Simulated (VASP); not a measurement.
# Ta4N3O (a cell with a defect) in VASP: relaxation of cell and atoms with PBEsol

Aim: the relaxation of cell and atoms of Ta4N3O (a cell with a defect) with PBEsol.

All numbers are computed with VASP 6.6.1; they aren't measurements. Logs are shortened: lines on timing, memory, paths and dates and some standing lists are left out, and cuts for length are marked.

## 1. The crystal as given

The cell holds a defect, 8 atoms: a = 4.400 Å, b = 4.400 Å, c = 4.400 Å, α = 90.00°, β = 90.00°, γ = 90.00°.

The cell was built by a generator and needn't be a form met in nature.

## 2. Relaxation of cell and atoms, PBEsol

The input, INCAR:

```
  ALGO = Normal
  EDIFF = 1E-7
  EDIFFG = -0.005
  ENCUT = 600
  GGA = PS
  IBRION = 2
  ISIF = 3
  ISMEAR = 1
  KPAR = 4
  LASPH = True
  LCHARG = False
  LREAL = False
  LWAVE = False
  NELM = 60
  NSW = 60
  PREC = Accurate
  SIGMA = 0.2
```

The input, KPOINTS:

```
k-points
0
Gamma
  10 10 10
```

The input, POSCAR:

```
Ta4N3O
1.0
    4.4000000000      0.0000000000      0.0000000000
    0.0000000000      4.4000000000      0.0000000000
    0.0000000000      0.0000000000      4.4000000000
Ta N O
4 3 1
Direct
    0.0000000000      0.0000000000      0.0000000000
    0.0000000000      0.5000000000      0.5000000000
    0.5000000000      0.0000000000      0.5000000000
    0.5000000000      0.5000000000      0.0000000000
    0.5000000000      0.0000000000      0.0000000000
    0.0000000000      0.5000000000      0.0000000000
    0.0000000000      0.0000000000      0.5000000000
    0.5000000000      0.5000000000      0.5000000000
```

Potentials or basis: VASP PAW PBE potentials, release 64 (Ta_pv, N, O).

Started as:

```sh
cat potpaw_PBE.64/Ta_pv/POTCAR potpaw_PBE.64/N/POTCAR potpaw_PBE.64/O/POTCAR > POTCAR
mpirun -np 4 vasp_std > vasp.out
```

OUTCAR:

```text
EDIFF = 1E-7
   EDIFFG = -0.005
   ENCUT = 600
   GGA = PS
   IBRION = 2
   ISIF = 3
   ISMEAR = 1
   LASPH = True
   LREAL = False
   NELM = 60
   NSW = 60
   PREC = Accurate

 ion  position               nearest neighbor table
   1  0.000  0.000  0.000-   5 2.20   6 2.20   7 2.20   7 2.20   6 2.20   5 2.20   2 3.11   3 3.11
                             2 3.11   2 3.11   4 3.11   3 3.11   2 3.11   3 3.11   4 3.11   4 3.11
   2  0.000  0.500  0.500-   6 2.20   7 2.20   8 2.20   6 2.20   7 2.20   8 2.20   1 3.11   4 3.11
                             1 3.11   1 3.11   3 3.11   3 3.11   1 3.11   3 3.11   4 3.11   4 3.11
   3  0.500  0.000  0.500-   5 2.20   7 2.20   8 2.20   5 2.20   8 2.20   7 2.20   1 3.11   4 3.11
                             1 3.11   2 3.11   4 3.11   2 3.11   4 3.11   1 3.11   2 3.11   4 3.11
   4  0.500  0.500  0.000-   5 2.20   6 2.20   8 2.20   8 2.20   5 2.20   6 2.20   2 3.11   3 3.11
                             1 3.11   1 3.11   3 3.11   2 3.11   3 3.11   1 3.11   2 3.11   3 3.11
   5  0.500  0.000  0.000-   1 2.20   3 2.20   4 2.20   3 2.20   4 2.20   1 2.20
   6  0.000  0.500  0.000-   1 2.20   2 2.20   4 2.20   2 2.20   1 2.20   4 2.20
   7  0.000  0.000  0.500-   1 2.20   2 2.20   3 2.20   1 2.20   2 2.20   3 2.20
   8  0.500  0.500  0.500-   2 2.20   3 2.20   4 2.20   4 2.20   3 2.20   2 2.20

  LATTYP: Found a simple cubic cell.
 ALAT       =     4.4000000000

  Lattice vectors:

 A1 = (   4.4000000000,   0.0000000000,   0.0000000000)
 A2 = (   0.0000000000,   4.4000000000,   0.0000000000)
 A3 = (   0.0000000000,   0.0000000000,   4.4000000000)

Analysis of symmetry for initial positions (statically):
=====================================================================
 Subroutine PRICEL returns:
 Original cell was already a primitive cell.

 Routine SETGRP: Setting up the symmetry group for a
 simple cubic supercell.

 Subroutine GETGRP returns: Found 48 space group operations
 (whereof 48 operations were pure point group operations)
 out of a pool of 48 trial point group operations.

The static configuration has the point symmetry O_h .

Analysis of symmetry for dynamics (positions and initial velocities):
=====================================================================
 Subroutine PRICEL returns:
 Original cell was already a primitive cell.

 Routine SETGRP: Setting up the symmetry group for a
 simple cubic supercell.

 Subroutine GETGRP returns: Found 48 space group operations
 (whereof 48 operations were pure point group operations)
 out of a pool of 48 trial point group operations.

The dynamic configuration has the point symmetry O_h .

 Subroutine INISYM returns: Found 48 space group operations
 (whereof 48 operations are pure point group operations),
 and found     1 'primitive' translations

----------------------------------------------------------------------------------------

                                     Primitive cell

  volume of cell :      85.1840

  direct lattice vectors                    reciprocal lattice vectors
     4.400000000  0.000000000  0.000000000     0.227272727  0.000000000  0.000000000
     0.000000000  4.400000000  0.000000000     0.000000000  0.227272727  0.000000000
     0.000000000  0.000000000  4.400000000     0.000000000  0.000000000  0.227272727

  length of vectors
     4.400000000  4.400000000  4.400000000     0.227272727  0.227272727  0.227272727

  position of ions in fractional coordinates (direct lattice)
     0.000000000  0.000000000  0.000000000
     0.000000000  0.500000000  0.500000000
     0.500000000  0.000000000  0.500000000
     0.500000000  0.500000000  0.000000000
     0.500000000  0.000000000  0.000000000
     0.000000000  0.500000000  0.000000000
     0.000000000  0.000000000  0.500000000
     0.500000000  0.500000000  0.500000000

  ion indices of the primitive-cell ions
   primitive index   ion index
                 1           1
                 2           2
                 3           3
                 4           4
                 5           5
                 6           6
                 7           7
                 8           8

----------------------------------------------------------------------------------------

 KPOINTS: k-points

Automatic generation of k-mesh.
 Grid dimensions read from file:
 generate k-points for:   10   10   10

 Generating k-lattice:

  Cartesian coordinates                     Fractional coordinates (reciprocal lattice)
     0.022727273  0.000000000  0.000000000     0.100000000  0.000000000  0.000000000
     0.000000000  0.022727273  0.000000000     0.000000000  0.100000000  0.000000000
     0.000000000  0.000000000  0.022727273     0.000000000  0.000000000  0.100000000

  Length of vectors
     0.022727273  0.022727273  0.022727273

  Shift w.r.t. Gamma in fractional coordinates (k-lattice)
     0.000000000  0.000000000  0.000000000

 Subroutine IBZKPT returns following result:
 ===========================================

 Found     56 irreducible k-points:

 Following reciprocal coordinates:
            Coordinates               Weight
  0.000000  0.000000  0.000000      1.000000
  0.100000  0.000000  0.000000      6.000000
  0.200000  0.000000  0.000000      6.000000
  0.300000  0.000000  0.000000      6.000000
  0.400000  0.000000  0.000000      6.000000
  0.500000  0.000000  0.000000      3.000000
[... 16 lines left out ...]
  0.200000  0.100000  0.100000     24.000000
  0.300000  0.100000  0.100000     24.000000
 [... further k-points ...]
   k-points           NKPTS =     56   k-points in BZ     NKDIM =     56   number of bands    NBANDS=     39
   number of dos      NEDOS =    301   number of ions     NIONS =      8
   total plane-waves  NPLWV =  46656
   dimension x,y,z NGX =    36 NGY =   36 NGZ =   36
   dimension x,y,z NGXF=    72 NGYF=   72 NGZF=   72
   ions per type =               4   3   1
   NGX,Y,Z   is equivalent  to a cutoff of  13.60, 13.60, 13.60 a.u.
   NGXF,Y,Z  is equivalent  to a cutoff of  27.20, 27.20, 27.20 a.u.
 SYSTEM =  unknown system
   PREC   = accura    normal or accurate (medium, high low for compatibility)
   ISTART =      0    job   : 0-new  1-cont  2-samecut
   ICHARG =      2    charge: 1-file 2-atom 10-const
   ISPIN  =      1    spin polarized calculation?
   LNONCOLLINEAR =      F non collinear calculations
   LSORBIT =      F    spin-orbit coupling
   LASPH  =      T    aspherical Exc in radial PAW
   ENCUT  =  600.0 eV  44.10 Ry    6.64 a.u.   8.79  8.79  8.79*2*pi/ulx,y,z
   NELM   =     60;   NELMIN=  2; NELMDL= -5     # of ELM steps
   EDIFF  = 0.1E-06   stopping-criterion for ELM
   LREAL  =      F    real-space projection
   EDIFFG = -.5E-02   stopping-criterion for IOM
   NSW    =     60    number of steps for IOM
   IBRION =      2    ionic relax: 0-MD 1-quasi-New 2-CG
   NFREE  =      1    steps in history (QN), initial steepest desc. (CG)
   ISIF   =      3    stress and relaxation
   ISYM   =      2    0-nonsym 1-usesym 2-fastsym
   POTIM  = 0.5000    time-step for ionic-motion
   TEBEG  =    0.0;   TEEND  =   0.0 temperature during run
   PSTRESS=    0.0 pullay stress
   NELECT =      65.0000    total number of electrons
   NUPDOWN=      -1.0000    fix difference up-down
   EMIN   =  10.00;   EMAX   =-10.00  energy-range for DOS
   EFERMI =   0.00;   METHOD = LEGACY
   ISMEAR =     1;   SIGMA  =   0.20  broadening in eV -4-tet -1-fermi 0-gaus
   EFERMI_NEDOS =   21; number of points for ismear=-14 and -15
   IALGO  =     38    algorithm
   IMIX   =      4    mixing-type and parameters
     AMIX     =   0.40;   BMIX     =  1.00
     AMIX_MAG =   1.60;   BMIX_MAG =  1.00
  volume/ion in A,a.u.               =      10.65        71.86
  Fermi-wavevector in a.u.,A,eV,Ry     =   1.495983  2.826998 30.449357  2.237965
  Thomas-Fermi vector in A             =   2.608058
   LORBIT       =      0    0 simple, 1 ext, 2 COOP (PROOUT), +10 PAW based schemes
   GGA     = PS    functional components
   LHFCALC =     F    Hartree Fock is set to
   AEXX    =    0.0000 exact exchange contribution
   IVDW    =     0    specifies the selected vdW correction
   LEPSILON=     F    determine dielectric tensor
   LRPA    =     F    only Hartree local field effects (RPA)
 conjugate gradient relaxation of ions
 non-spin polarized calculation
 Methfessel and Paxton  Order N= 1 SIGMA  =   0.20
  energy-cutoff  :      600.00
  volume of cell :       85.18
 maximum number of plane-waves:      2897
 NGX is ok and might be reduce to    36
   NGX = 17   NGY = 17   NGZ = 17

--------------------------------------- Ionic step        1  -------------------------------------------

 number of electron      65.0000006 magnetization

 Free energy of the ion-electron system (eV)
  ---------------------------------------------------
  ext. energy  EPLUGINS =         0.00000000
  ---------------------------------------------------
  free energy    TOTEN  =       -89.32761687 eV

  energy without entropy =      -89.32695930  energy(sigma->0) =      -89.32739768

------------------------ aborting loop because EDIFF is reached ----------------------------------------

  FORCE on cell =-STRESS in cart. coord.  units (eV):
  Direction    XX          YY          ZZ          XY          YZ          ZX
  --------------------------------------------------------------------------------------
  -------------------------------------------------------------------------------------
  Total       -1.3383240     -1.3383240     -1.3383240      0.0000000     -0.0000000      0.0000000
  in kB      -25.1717732    -25.1717732    -25.1717732      0.0000000     -0.0000000      0.0000000
  external PRESSURE =     -25.1717732 kB  Pullay stress =       0.0000000 kB
[... 69 lines left out ...]
  energy  without entropy=      -89.3076188394  energy(sigma->0) =      -89.30823641

--------------------------------------- Ionic step        3  -------------------------------------------

 number of electron      65.0000005 magnetization

 Free energy of the ion-electron system (eV)
  ---------------------------------------------------
  ext. energy  EPLUGINS =         0.00000000
  ---------------------------------------------------
  free energy    TOTEN  =       -89.33282193 eV

  energy without entropy =      -89.33204047  energy(sigma->0) =      -89.33256145

 E-fermi :   9.5941     XC(G=0): -13.6211

 val. band max:        9.5918778286   @ k =   0.4000   0.4000   0.2000
 cond. band min:       9.6164561852   @ k =   0.5000   0.3000   0.0000
 fundamental gap:      0.0245783566
 Fermi energy:         9.5941102791

 k-point     1 :       0.0000    0.0000    0.0000
  band No.  band energies     occupation
      1     -26.9764      2.00000
      2     -26.9764      2.00000
      3     -26.9764      2.00000
      4     -26.5407      2.00000
      5     -26.5407      2.00000
      6     -26.5407      2.00000
[... 997 lines left out ...]
     38      11.3429     -0.00000
     39      11.6449     -0.00000

 [... further k-points ...]
[... 5 lines left out ...]
  --------------------------------------------------------------------------------------
  -------------------------------------------------------------------------------------
  Total       -0.0073918     -0.0073918     -0.0073918      0.0000000      0.0000000      0.0000000
  in kB       -0.1401047     -0.1401047     -0.1401047      0.0000000      0.0000000      0.0000000
  external PRESSURE =      -0.1401047 kB  Pullay stress =       0.0000000 kB
[... 23 lines left out ...]
  FREE ENERGIE OF THE ION-ELECTRON SYSTEM (eV)
  ---------------------------------------------------
  free  energy   TOTEN  =       -89.3328219314 eV

  energy  without entropy=      -89.3320404733  energy(sigma->0) =      -89.33256145

 reached required accuracy - stopping structural energy minimisation
```

Wall time 1.9 min (4 MPI ranks of Intel Xeon Platinum 8488C (Sapphire Rapids), shared host); peak memory 0.33 GiB.

Results:

| Quantity | Value |
| --- | --- |
| Free energy | -89.3328 eV |
| Relaxed volume | 10.57 Å³/atom |
| Relaxed cell | a = 4.389 Å, b = 4.389 Å, c = 4.389 Å, α = 90.00°, β = 90.00°, γ = 90.00° |
| Space group after relaxing (to 0.05 Å) | Pm-3m (No. 221) |
| Energy gained by relaxing | 0.7 meV/atom |
| Ionic steps | 3 |
| Pressure after relaxing | 0.0 GPa |
| Band gap on the k mesh | none (metal or under the smearing width) |

Step by step:
```csv
step,energy change (eV),largest force (eV/Å),pressure (GPa),volume (Å³)
1,0.0000,0.0000,-2.52,85.18
2,0.0191,0.0000,5.69,83.14
3,-0.0052,0.0000,-0.01,84.53
```

Final structure:
```yaml
crystal:
  lattice:
    - [4.38871, 0.00000, 0.00000]
    - [0.00000, 4.38871, 0.00000]
    - [0.00000, 0.00000, 4.38871]
  atoms:
    - { symbol: Ta, position: [0.00000, 0.00000, 0.00000] }
    - { symbol: Ta, position: [0.00000, 0.50000, 0.50000] }
    - { symbol: Ta, position: [0.50000, 0.00000, 0.50000] }
    - { symbol: Ta, position: [0.50000, 0.50000, 0.00000] }
    - { symbol: N, position: [0.50000, 0.00000, 0.00000] }
    - { symbol: N, position: [0.00000, 0.50000, 0.00000] }
    - { symbol: N, position: [0.00000, 0.00000, 0.50000] }
    - { symbol: O, position: [0.50000, 0.50000, 0.50000] }
```

Levels at points of the mesh, in eV from the Fermi level:
```
           k point  band 30  band 31  band 32  band 33  band 34  band 35  band 36  band 37
(0.00, 0.00, 0.00)    -4.08    -4.08    -2.27    -2.27    -2.27    -0.28    -0.09    -0.09
(0.50, 0.00, 0.00)    -4.21    -0.90    -0.90    -0.30    -0.30     0.48     0.77     0.92
(0.50, 0.50, 0.00)     0.20     0.27     0.27     0.36     0.58     0.58     0.59     0.95
(0.50, 0.50, 0.50)     0.95     0.95     1.73     1.73     1.73     1.88     1.88     1.92
```

Caveat: the PAW data sets were made with another functional, which shifts forces and pressure a little; an odd number of electrons without spin polarisation forces a metal; a magnetic or distorted state may lie lower.
